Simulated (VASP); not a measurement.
Level of theory: LDA (Ceperley-Alder, Perdew-Zunger), VASP's LDA PAW potentials (set 64) (plane waves; VASP 6.6.1).

VASP ran on this input.

**KPOINTS**
```
Automatic
0
G
  11 11 6
```

POSCAR:
```
MnAs
1.0
  1.6670475483  -2.8874102057   0.0000000000
  1.6670475483   2.8874102057   0.0000000000
  0.0000000000   0.0000000000   5.3927276384
Mn As
2 2
Cart
  0.0000000000   0.0000000000   2.6963638192
  0.0000000000   0.0000000000   0.0000000000
  1.6670475483   0.9624719935   1.3481819096
  1.6670475483  -0.9624719935   4.0445457288
```

**INCAR**
```
# general
SYSTEM   =  MnAs
PREC     =  Accurate
ENCUT    =  500   # plane-wave cut-off (eV)
LREAL    =  .False.   # projection in real space or not
LASPH    =  .True.   # aspherical one-centre terms

# electronic loop
EDIFF    =  1E-6   # SCF stop (eV)
NELM     =  100
ALGO     =  Normal   # blocked Davidson
LMAXMIX  =  4

# smearing
ISMEAR   =  1   # Methfessel-Paxton
SIGMA    =  0.1   # width (eV)

# spin
ISPIN    =  2
MAGMOM   =  1.8 1.8 -0.1 -0.1

# ions
IBRION   =  2   # conjugate gradients
NSW      =  40
ISIF     =  3
EDIFFG   =  -0.02
PSTRESS  =  200

# output
LWAVE    =  .False.
LCHARG   =  .False.
LORBIT   =  10
```

POTCAR, in this order: Mn_pv As (LDA.64 set). Program: vasp_std.

What VASP printed:

### OSZICAR
```
       N       E                     dE             d eps       ncg     rms          rms(c)
DAV:   1     0.350729491659E+03    0.35073E+03   -0.19399E+04  6408   0.165E+03
DAV:   2    -0.137210719656E+02   -0.36445E+03   -0.35417E+03  6208   0.464E+02
DAV:   3    -0.337778677542E+02   -0.20057E+02   -0.19561E+02  7552   0.117E+02
DAV:   4    -0.341605899732E+02   -0.38272E+00   -0.38098E+00  6408   0.158E+01
DAV:   5    -0.341658395470E+02   -0.52496E-02   -0.52479E-02  7392   0.207E+00    0.217E+01
DAV:   6    -0.346508031816E+02   -0.48496E+00   -0.38458E+01  6664   0.668E+01    0.164E+01
DAV:   7    -0.317182107302E+02    0.29326E+01   -0.16315E+01  6376   0.461E+01    0.608E+00
DAV:   8    -0.316311093291E+02    0.87101E-01   -0.88245E-01  6216   0.649E+00    0.205E+00
DAV:   9    -0.316176587057E+02    0.13451E-01   -0.48855E-02  6912   0.213E+00    0.542E-01
DAV:  10    -0.316171633221E+02    0.49538E-03   -0.34781E-03  6296   0.405E-01    0.253E-01
DAV:  11    -0.316170188151E+02    0.14451E-03   -0.67369E-04  6784   0.231E-01    0.726E-02
DAV:  12    -0.316170267764E+02   -0.79613E-05   -0.65641E-05  6776   0.552E-02    0.294E-02
DAV:  13    -0.316170287308E+02   -0.19544E-05   -0.12825E-05  6160   0.338E-02    0.149E-02
DAV:  14    -0.316170290370E+02   -0.30619E-06   -0.11094E-06  3320   0.867E-03
   1 F= -.25136442E+02 E0= -.25136327E+02  d E =-.251364E+02  mag=     2.5137
       N       E                     dE             d eps       ncg     rms          rms(c)
DAV:   1    -0.444170053851E+02   -0.12800E+02   -0.20240E+02  6600   0.175E+02    0.414E+01
DAV:   2    -0.391030484703E+02    0.53140E+01   -0.16077E+02  6536   0.141E+02    0.274E+01
DAV:   3    -0.311676017186E+02    0.79354E+01   -0.57033E+01  6344   0.842E+01    0.841E+00
DAV:   4    -0.306481425201E+02    0.51946E+00   -0.38689E+00  6640   0.157E+01    0.411E+00
DAV:   5    -0.305367215686E+02    0.11142E+00   -0.21227E-01  7032   0.464E+00    0.208E+00
DAV:   6    -0.305155140911E+02    0.21207E-01   -0.36386E-02  7000   0.147E+00    0.500E-01
DAV:   7    -0.305148219165E+02    0.69217E-03   -0.34972E-03  7104   0.354E-01    0.228E-01
DAV:   8    -0.305146527131E+02    0.16920E-03   -0.69210E-04  7264   0.214E-01    0.114E-01
DAV:   9    -0.305147300920E+02   -0.77379E-04   -0.17619E-04  6856   0.124E-01    0.720E-02
DAV:  10    -0.305146597931E+02    0.70299E-04   -0.12640E-04  7264   0.102E-01    0.218E-02
DAV:  11    -0.305146579710E+02    0.18221E-05   -0.17763E-05  6328   0.231E-02    0.540E-03
DAV:  12    -0.305146581595E+02   -0.18857E-06   -0.65447E-07  3152   0.648E-03
   2 F= -.24910983E+02 E0= -.24911173E+02  d E =0.225459E+00  mag=     0.9341
       N       E                     dE             d eps       ncg     rms          rms(c)
DAV:   1    -0.382771789691E+02   -0.77625E+01   -0.85969E+01  6320   0.128E+02    0.263E+01
DAV:   2    -0.419195830990E+02   -0.36424E+01   -0.16152E+02  6488   0.125E+02    0.259E+01
DAV:   3    -0.315591265096E+02    0.10360E+02   -0.35161E+01  6368   0.599E+01    0.491E+00
DAV:   4    -0.314397991921E+02    0.11933E+00   -0.10966E+00  6568   0.768E+00    0.337E+00
DAV:   5    -0.313743592662E+02    0.65440E-01   -0.21382E-01  7016   0.267E+00    0.117E+00
DAV:   6    -0.313807248552E+02   -0.63656E-02   -0.95096E-03  6864   0.804E-01    0.793E-01
DAV:   7    -0.313879070520E+02   -0.71822E-02   -0.12662E-02  6864   0.926E-01    0.516E-01
DAV:   8    -0.313908235846E+02   -0.29165E-02   -0.93646E-03  6824   0.820E-01    0.251E-01
DAV:   9    -0.313905611902E+02    0.26239E-03   -0.19600E-03  6552   0.401E-01    0.165E-01
DAV:  10    -0.313906729994E+02   -0.11181E-03   -0.15503E-04  6496   0.123E-01    0.708E-02
DAV:  11    -0.313906918398E+02   -0.18840E-04   -0.45148E-05  6736   0.590E-02    0.334E-02
DAV:  12    -0.313906913295E+02    0.51025E-06   -0.46086E-06  4888   0.163E-02
   3 F= -.25247333E+02 E0= -.25247556E+02  d E =-.110891E+00  mag=     2.0676
       N       E                     dE             d eps       ncg     rms          rms(c)
DAV:   1    -0.314382777435E+02   -0.47586E-01   -0.12936E+00  6144   0.985E+00    0.197E+00
DAV:   2    -0.314038819213E+02    0.34396E-01   -0.20175E-01  6808   0.512E+00    0.125E+00
DAV:   3    -0.313900980729E+02    0.13784E-01   -0.79592E-02  6624   0.339E+00    0.569E-01
DAV:   4    -0.313860556516E+02    0.40424E-02   -0.11307E-02  6680   0.102E+00    0.120E-01
DAV:   5    -0.313859329206E+02    0.12273E-03   -0.56703E-04  6368   0.205E-01    0.642E-02
DAV:   6    -0.313858589622E+02    0.73958E-04   -0.59206E-05  6640   0.714E-02    0.325E-02
DAV:   7    -0.313858509523E+02    0.80099E-05   -0.13752E-05  6360   0.310E-02    0.133E-02
DAV:   8    -0.313858513432E+02   -0.39083E-06   -0.96380E-07  3408   0.867E-03
   4 F= -.25259336E+02 E0= -.25259260E+02  d E =-.120029E-01  mag=     1.9637
       N       E                     dE             d eps       ncg     rms          rms(c)
DAV:   1    -0.314907378370E+02   -0.10489E+00   -0.28977E+00  6144   0.148E+01    0.299E+00
DAV:   2    -0.314130209262E+02    0.77717E-01   -0.46948E-01  6792   0.771E+00    0.191E+00
DAV:   3    -0.313808522850E+02    0.32169E-01   -0.18797E-01  6560   0.519E+00    0.864E-01
DAV:   4    -0.313714972256E+02    0.93551E-02   -0.27396E-02  6664   0.157E+00    0.177E-01
DAV:   5    -0.313712304716E+02    0.26675E-03   -0.12880E-03  6352   0.309E-01    0.979E-02
DAV:   6    -0.313710728518E+02    0.15762E-03   -0.13682E-04  6744   0.105E-01    0.558E-02
DAV:   7    -0.313710651259E+02    0.77258E-05   -0.39232E-05  6920   0.530E-02    0.252E-02
DAV:   8    -0.313710701035E+02   -0.49776E-05   -0.66373E-06  6416   0.207E-02    0.143E-02
DAV:   9    -0.313710713832E+02   -0.12796E-05   -0.19668E-06  4144   0.118E-02    0.989E-03
DAV:  10    -0.313710727578E+02   -0.13747E-05   -0.36768E-06  5320   0.168E-02    0.541E-03
DAV:  11    -0.313710728375E+02   -0.79663E-07   -0.68881E-07  3072   0.633E-03
   5 F= -.25271314E+02 E0= -.25270676E+02  d E =-.239813E-01  mag=     1.7065
       N       E                     dE             d eps       ncg     rms          rms(c)
DAV:   1    -0.317959025526E+02   -0.42483E+00   -0.11545E+01  6144   0.295E+01    0.611E+00
DAV:   2    -0.314735620393E+02    0.32234E+00   -0.18398E+00  6704   0.150E+01    0.378E+00
DAV:   3    -0.313516817593E+02    0.12188E+00   -0.79402E-01  6528   0.105E+01    0.179E+00
DAV:   4    -0.313107731965E+02    0.40909E-01   -0.12703E-01  6624   0.350E+00    0.340E-01
DAV:   5    -0.313097042162E+02    0.10690E-02   -0.57385E-03  6360   0.672E-01    0.198E-01
DAV:   6    -0.313091514877E+02    0.55273E-03   -0.56698E-04  6488   0.222E-01    0.962E-02
DAV:   7    -0.313091044419E+02    0.47046E-04   -0.91979E-05  6568   0.811E-02    0.474E-02
DAV:   8    -0.313091070910E+02   -0.26491E-05   -0.13905E-05  6672   0.331E-02    0.142E-02
DAV:   9    -0.313091066659E+02    0.42506E-06   -0.27083E-06  4352   0.135E-02
   6 F= -.25268213E+02 E0= -.25268425E+02  d E =-.208797E-01  mag=     1.3207
       N       E                     dE             d eps       ncg     rms          rms(c)
DAV:   1    -0.315273276461E+02   -0.21822E+00   -0.40451E+00  6144   0.180E+01    0.367E+00
DAV:   2    -0.314261835700E+02    0.10114E+00   -0.83919E-01  6776   0.108E+01    0.252E+00
DAV:   3    -0.313637552283E+02    0.62428E-01   -0.31445E-01  6496   0.664E+00    0.975E-01
DAV:   4    -0.313518488197E+02    0.11906E-01   -0.33724E-02  6592   0.164E+00    0.202E-01
DAV:   5    -0.313514141761E+02    0.43464E-03   -0.17314E-03  6400   0.361E-01    0.109E-01
DAV:   6    -0.313511908912E+02    0.22328E-03   -0.18893E-04  6728   0.122E-01    0.563E-02
DAV:   7    -0.313511754069E+02    0.15484E-04   -0.53640E-05  6408   0.612E-02    0.238E-02
DAV:   8    -0.313511762747E+02   -0.86785E-06   -0.54459E-06  6400   0.218E-02
   7 F= -.25274850E+02 E0= -.25274766E+02  d E =-.275173E-01  mag=     1.5455
```

**OUTCAR**
```
------------------------ aborting loop because EDIFF is reached ----------------------------------------
  FORCE on cell =-STRESS in cart. coord.  units (eV):
  Direction    XX          YY          ZZ          XY          YZ          ZX
  --------------------------------------------------------------------------------------
  Total        6.0555412      6.0555359      6.0602893      0.0000000      0.0000000      0.0000000
  in kB      199.3158723    199.3156971    199.4721553      0.0000000      0.0000000      0.0000000
  external PRESSURE =      -0.6320918 kB  Pullay stress =     200.0000000 kB
  volume of cell :       48.68
      direct lattice vectors                 reciprocal lattice vectors
     1.602046056 -2.774823945  0.000000000     0.312100890 -0.180191612 -0.000000000
     1.602046056  2.774823945 -0.000000000     0.312100890  0.180191612  0.000000000
    -0.000000000 -0.000000000  5.474963584     0.000000000  0.000000000  0.182649617
 POSITION                                       TOTAL-FORCE (eV/Angst)
 -----------------------------------------------------------------------------------
     -0.00000     -0.00000      2.73748        -0.000000     -0.000000      0.000000
      0.00000     -0.00000      0.00000        -0.000000     -0.000000      0.000000
      1.60205      0.92494      1.36874        -0.000000      0.000000     -0.000000
      1.60205     -0.92494      4.10622         0.000000     -0.000000     -0.000000
 -----------------------------------------------------------------------------------
    total drift:                               -0.000000     -0.000000     -0.000000
  FREE ENERGIE OF THE ION-ELECTRON SYSTEM (eV)
  ---------------------------------------------------
  free  energy   TOTEN  =       -31.3511762747 eV

  energy  without entropy=      -31.3509239287  energy(sigma->0) =      -31.35109216
  enthalpy is  TOTEN    =       -25.2748501588 eV   P V=        6.0763261159

 total charge

# of ion       s       p       d       tot
------------------------------------------
    1        0.340   6.376   5.506  12.221
    2        0.340   6.376   5.506  12.221
    3        1.216   1.664   0.138   3.018
    4        1.216   1.664   0.138   3.018
--------------------------------------------------
tot          3.111  16.079  11.288  30.478

 magnetization (x)

# of ion       s       p       d       tot
------------------------------------------
    1        0.012   0.000   0.797   0.810
    2        0.012   0.000   0.797   0.810
    3       -0.003  -0.033  -0.001  -0.038
    4       -0.003  -0.033  -0.001  -0.038
--------------------------------------------------
tot          0.018  -0.066   1.592   1.544

 reached required accuracy - stopping structural energy minimisation
```
(Selected blocks of OUTCAR.)

### CONTCAR
```
MnAs
   1.00000000000000
     1.6020460555891571   -2.7748239448465655    0.0000000000000000
     1.6020460555891571    2.7748239448465655   -0.0000000000000000
    -0.0000000000000000   -0.0000000000000000    5.4749635844630946
  Mn              As
     2     2
Direct
     0.0000000000000000    0.0000000000000000    0.5000000000000000
     0.0000000000000000    0.0000000000000000    0.0000000000000000
     0.3333330000000032    0.6666669999999968    0.2500000000000000
     0.6666669999999968    0.3333330000000032    0.7500000000000000
```

File OUTCAR:
```
 val. band max:       10.5723421927   @ k =   0.3636   0.1818   0.3333

 cond. band min:      10.5739659944   @ k =   0.1818   0.1818   0.1667


 Fermi energy:        10.5724160150

 spin component 1

 k-point     1 :       0.0000    0.0000    0.0000
  band No.  band energies     occupation
      1     -37.4557      1.00000
      2     -37.3002      1.00000
      3     -37.3002      1.00000
      4     -37.2810      1.00000
      5     -37.2810      1.00000
      6     -37.2691      1.00000
      7      -4.8343      1.00000
      8      -1.6061      1.00000
      9       2.3265      1.00000
     10       6.5301      1.00000
     11       6.5301      1.00000
     12       7.1686      1.00000
     13       8.6321      1.00000
     14       8.6321      1.00000
     15       8.7203      1.00000
     16       8.7203      1.00000
     17      10.0538      1.00000
     18      10.0538      1.00000
     19      11.4629     -0.00000
     20      12.0889     -0.00000
     21      12.7666      0.00000
     22      12.7666      0.00000
     23      16.4831      0.00000
     24      16.6753      0.00000

 k-point     2 :       0.0909    0.0000    0.0000
  band No.  band energies     occupation
      1     -37.4546      1.00000
      2     -37.3048      1.00000
      3     -37.3013      1.00000
      4     -37.2851      1.00000
      5     -37.2818      1.00000
      6     -37.2685      1.00000
      7      -4.6791      1.00000
      8      -1.5483      1.00000
      9       2.4994      1.00000
     10       6.3829      1.00000
     11       6.5631      1.00000
     12       7.1533      1.00000
     13       8.4033      1.00000
     14       8.4244      1.00000
     15       8.5153      1.00000
     16       8.8007      1.00000
     17       9.9081      1.00000
     18      10.0462      1.00000
     19      11.4497     -0.00000
     20      12.2272     -0.00000
     21      12.5858      0.00000
     22      12.6918      0.00000
...
```

Energy and stress use the plane-wave basis of the starting cell.

The compound is MnAs in the NiAs type structure. This run relaxes it under an external pressure of 20 GPa. Symmetry was kept, so distortions that lower it aren't found.
